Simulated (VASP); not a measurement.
Calculation: PBE GGA, VASP's PBE PAW potentials (set 64) (plane waves; VASP).

Input for VASP

**KPOINTS**
```
Automatic mesh
0
Gamma
1 1 1
```

### POSCAR
```
SbSi62
1
   10.9370747000     0.0000000000     0.0000000000
    0.0000000000    10.9370747000     0.0000000000
   -0.0000000000    -0.0000000000    10.9370747000
Si Sb
62 1
Direct
  0.5000000000   0.0000000000   0.0000000000
  0.6250000000   0.1250000000   0.1250000000
  0.7500000000   0.2500000000   0.0000000000
  0.8750000000   0.3750000000   0.1250000000
  0.7500000000   0.0000000000   0.2500000000
  0.8750000000   0.1250000000   0.3750000000
  0.0000000000   0.0000000000   0.0000000000
  0.1250000000   0.1250000000   0.1250000000
  0.2500000000   0.2500000000   0.0000000000
  0.3750000000   0.3750000000   0.1250000000
  0.5000000000   0.5000000000   0.0000000000
  0.6250000000   0.6250000000   0.1250000000
  0.7500000000   0.7500000000   0.0000000000
  0.8750000000   0.8750000000   0.1250000000
  0.2500000000   0.0000000000   0.2500000000
  0.3750000000   0.1250000000   0.3750000000
  0.4992180000   0.2469110000   0.2472050000
  0.7472120000   0.5032460000   0.2517400000
  0.8750000000   0.6250000000   0.3750000000
  0.5000000000   0.0000000000   0.5000000000
  0.6250000000   0.1250000000   0.6250000000
  0.7460800000   0.2477290000   0.4956600000
  0.8750000000   0.3750000000   0.6250000000
  0.7500000000   0.0000000000   0.7500000000
  0.8750000000   0.1250000000   0.8750000000
  0.0000000000   0.5000000000   0.0000000000
  0.1250000000   0.6250000000   0.1250000000
  0.2500000000   0.7500000000   0.0000000000
  0.3750000000   0.8750000000   0.1250000000
  0.0000000000   0.2500000000   0.2500000000
  0.1250000000   0.3750000000   0.3750000000
  0.2500000000   0.5000000000   0.2500000000
  0.3750000000   0.6250000000   0.3750000000
  0.5000000000   0.7500000000   0.2500000000
  0.6250000000   0.8750000000   0.3750000000
  0.0000000000   0.0000000000   0.5000000000
  0.1250000000   0.1250000000   0.6250000000
  0.2500000000   0.2500000000   0.5000000000
  0.3750000000   0.3750000000   0.6250000000
  0.6250000000   0.6250000000   0.6250000000
  0.7500000000   0.7500000000   0.5000000000
  0.8750000000   0.8750000000   0.6250000000
  0.2500000000   0.0000000000   0.7500000000
  0.3750000000   0.1250000000   0.8750000000
  0.5000000000   0.2500000000   0.7500000000
  0.6250000000   0.3750000000   0.8750000000
  0.7500000000   0.5000000000   0.7500000000
  0.8750000000   0.6250000000   0.8750000000
  0.0000000000   0.7500000000   0.2500000000
  0.1250000000   0.8750000000   0.3750000000
  0.0000000000   0.5000000000   0.5000000000
  0.1250000000   0.6250000000   0.6250000000
  0.2500000000   0.7500000000   0.5000000000
  0.3750000000   0.8750000000   0.6250000000
  0.0000000000   0.2500000000   0.7500000000
  0.1250000000   0.3750000000   0.8750000000
  0.2500000000   0.5000000000   0.7500000000
  0.3750000000   0.6250000000   0.8750000000
  0.5000000000   0.7500000000   0.7500000000
  0.6250000000   0.8750000000   0.8750000000
  0.0000000000   0.7500000000   0.7500000000
  0.1250000000   0.8750000000   0.8750000000
  0.4974110000   0.5011760000   0.4967900000
```

### INCAR
```
NELM  =  100   ! most electronic steps
NSW  =  70   ! most ionic steps
ISPIN  =  2   ! spin-polarised
LCHARG  =  .False.
ISIF  =  2   ! forces and stress, cell fixed
LWAVE  =  .True.
NELMIN  =  4
LMAXMIX  =  4
LORBIT  =  10
ISYM  =  0
GGA  =  PE
PREC  =  Normal
ENCUT  =  400   ! plane-wave cut-off (eV)
LASPH  =  .True.   ! aspherical one-centre terms
LREAL  =  Auto   ! projection in real space or not
SYSTEM  =  SbSi62
IBRION  =  2
ISMEAR  =  0
EDIFFG  =  -0.03   ! ionic stop
SIGMA  =  0.05   ! width (eV)
EDIFF  =  1E-5   ! SCF stop (eV)
MAGMOM  =  63*0.0476
ALGO  =  Fast   ! Davidson, then RMM-DIIS
NUPDOWN  =  3
```

POTCAR, in this order: Si Sb (PBE.64 set). Program: vasp_gam.

The supercell is sampled at Γ alone, which is coarse: total energies, pressure and levels can be off, energies of defects by several tenths of an eV. NUPDOWN holds the neutral cell in a high-spin state with three unpaired electrons; the ground state of this defect has one.

### Question
Estimate the energy per atom (σ→0).

### Answer

energy per atom (σ→0): -5.255 eV/atom

File OSZICAR:
```
...
RMM:   5    -0.331089728213E+03   -0.24576E-05   -0.54613E-05   537   0.176E-02
  21 F= -.33108973E+03 E0= -.33108970E+03  d E =-.144865E-02  mag=     3.0000
       N       E                     dE             d eps       ncg     rms          rms(c)
DAV:   1    -0.331089744935E+03   -0.19181E-04   -0.22007E-03   720   0.880E-02    0.203E-02
RMM:   2    -0.331089753649E+03   -0.87131E-05   -0.10591E-04   637   0.223E-02    0.828E-03
RMM:   3    -0.331089754442E+03   -0.79318E-06   -0.17332E-05   375   0.980E-03    0.425E-03
RMM:   4    -0.331089754621E+03   -0.17890E-06   -0.27003E-06   353   0.389E-03
  22 F= -.33108975E+03 E0= -.33108973E+03  d E =-.147505E-02  mag=     3.0000
```

The cell is a supercell with a defect, built from Si (diamond): Sb_Si-vac_Si.
